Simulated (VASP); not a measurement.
Data:

```
CELL_PARAMETERS angstrom
      4.20901     0.00000     0.00000
      0.00000     4.20901     0.00000
      0.00000     0.00000     4.20901
ATOMIC_POSITIONS crystal
  Cs 0.00000 0.00000 0.00000
  Cl 0.50000 0.50000 0.50000
```

The numbers are results of PBE GGA, VASP's PBE PAW potentials (set 64) (plane waves; VASP), not measurements. Settings: 480 eV cut-off, 6×6×6 Γ-centred mesh, Gaussian smearing of 0.050 eV, potentials Cs_sv Cl.

Unless said otherwise, spin-orbit coupling is left out, though it shifts the bands of the heavy elements here.

Each row applies one change to this cell, which was relaxed at other settings and keeps the small stress of the first row; at a fixed cut-off the stress holds a Pulay part, so it need not integrate to ΔE exactly. Stress is in GPa, positive when the cell is compressed; gaps are those on the k-mesh, and 0.00 means metallic.

```json
[
 {"change": "none", "ΔE (meV/atom)": "0.0", "σxx": "-0.03", "σyy": "-0.03", "σzz": "-0.03", "largest shear component, with its sign (GPa)": "0.00", "largest force (eV/Å)": "0.000", "gap (eV)": "4.99"},
 {"change": "atom 2 (Cl) moved by -0.200 Å along y", "ΔE (meV/atom)": "5.8", "σxx": "0.15", "σyy": "0.11", "σzz": "0.15", "largest shear component, with its sign (GPa)": "0.00", "largest force (eV/Å)": "0.117", "gap (eV)": "5.00"},
 {"change": "atom 1 (Cs) moved by -0.025 Å along z", "ΔE (meV/atom)": "0.1", "σxx": "-0.02", "σyy": "-0.02", "σzz": "-0.02", "largest shear component, with its sign (GPa)": "0.00", "largest force (eV/Å)": "0.014", "gap (eV)": "4.99"},
 {"change": "atom 2 (Cl) moved by -0.150 Å along y", "ΔE (meV/atom)": "3.2", "σxx": "0.08", "σyy": "0.05", "σzz": "0.08", "largest shear component, with its sign (GPa)": "0.00", "largest force (eV/Å)": "0.087", "gap (eV)": "4.99"},
 {"change": "atom 2 (Cl) moved by -0.075 Å along y", "ΔE (meV/atom)": "0.8", "σxx": "0.00", "σyy": "-0.01", "σzz": "0.00", "largest shear component, with its sign (GPa)": "0.00", "largest force (eV/Å)": "0.043", "gap (eV)": "4.99"},
 {"change": "biaxial strain of +0.5 % in the xy plane", "ΔE (meV/atom)": "0.2", "σxx": "-0.21", "σyy": "-0.21", "σzz": "-0.08", "largest shear component, with its sign (GPa)": "0.00", "largest force (eV/Å)": "0.000", "gap (eV)": "4.94"},
 {"change": "atom 2 (Cl) moved by -0.050 Å along x", "ΔE (meV/atom)": "0.4", "σxx": "-0.02", "σyy": "-0.02", "σzz": "-0.02", "largest shear component, with its sign (GPa)": "0.00", "largest force (eV/Å)": "0.029", "gap (eV)": "4.99"},
 {"change": "shear strain γ_yz = -4.0 %", "ΔE (meV/atom)": "0.9", "σxx": "0.01", "σyy": "0.01", "σzz": "0.01", "largest shear component, with its sign (GPa)": "0.20", "largest force (eV/Å)": "0.000", "gap (eV)": "4.98"}
]
```

Failed runs are left out, and for metals the shear rows, which the mesh's noise covers.

The compound is CsCl in the CsCl type structure.
